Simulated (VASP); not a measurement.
Method: PBEsol GGA, VASP's PBE PAW potentials (set 64) (plane waves; VASP).

Input for VASP

**POSCAR**
```
Sn
1
   -1.8101833841     1.8101833841     1.9969670970
    1.8101833841    -1.8101833841     1.9969670970
    1.8101833841     1.8101833841    -1.9969670970
Sn
1
Direct
  0.0000000000   0.0000000000   1.0000000000
```

KPOINTS:
```
Regular mesh
0
gamma
  16 16 16
```

INCAR:
```
! general
SYSTEM  = Sn
PREC    = Accurate
ENCUT   = 400
LREAL   = F
LASPH   = T

! electronic loop
EDIFF   = 1E-7
NELM    = 100
ALGO    = Normal
LMAXMIX = 4

! smearing
ISMEAR  = -5

! functional
GGA     = PS

! ions
ISIF    = 2

! output
LWAVE   = F
LCHARG  = T
LORBIT  = 11
NEDOS   = 601
```

POTCAR, in this order: Sn_d (PBE.64 set). Program: vasp_std.

Unless said otherwise, spin-orbit coupling is left out, though it shifts the bands of the heavy elements here.

Problem. Predict the energy per atom (σ→0), band gap (on the k-mesh).

Solution. 
```json
{
  "energy per atom (σ→0)": "-4.233 eV/atom",
  "band gap (on the k-mesh)": "none (metal, semimetal or under 0.01 eV)"
}
```

### OSZICAR
```
...
DAV:   4    -0.425289013310E+01   -0.74196E-01   -0.74184E-01  8677   0.106E+01
DAV:   5    -0.425574971347E+01   -0.28596E-02   -0.28596E-02  9292   0.195E+00    0.145E+00
DAV:   6    -0.423900936895E+01    0.16740E-01   -0.19836E-02  9072   0.279E+00    0.774E-01
DAV:   7    -0.423381417304E+01    0.51952E-02   -0.11127E-02  9013   0.196E+00    0.122E-01
DAV:   8    -0.423349601515E+01    0.31816E-03   -0.67395E-04  8809   0.527E-01    0.194E-02
DAV:   9    -0.423349457870E+01    0.14365E-05   -0.12645E-05 10147   0.510E-02    0.123E-02
DAV:  10    -0.423349462259E+01   -0.43891E-07   -0.89361E-07  8726   0.104E-02
   1 F= -.42334946E+01 E0= -.42334946E+01  d E =0.000000E+00
```

The structure comes from a measured Sn entry (I4/mmm) of the Crystallography Open Database, whose conditions weren't checked. It was relaxed first, which changed the volume by -11 % and the cell's shape strongly: c shrank and a grew, to c/a = 1.10. The cell computed here is thus a hypothetical body-centred tetragonal form, not the measured structure and not tin's ordinary white (β) or grey (α) phase.
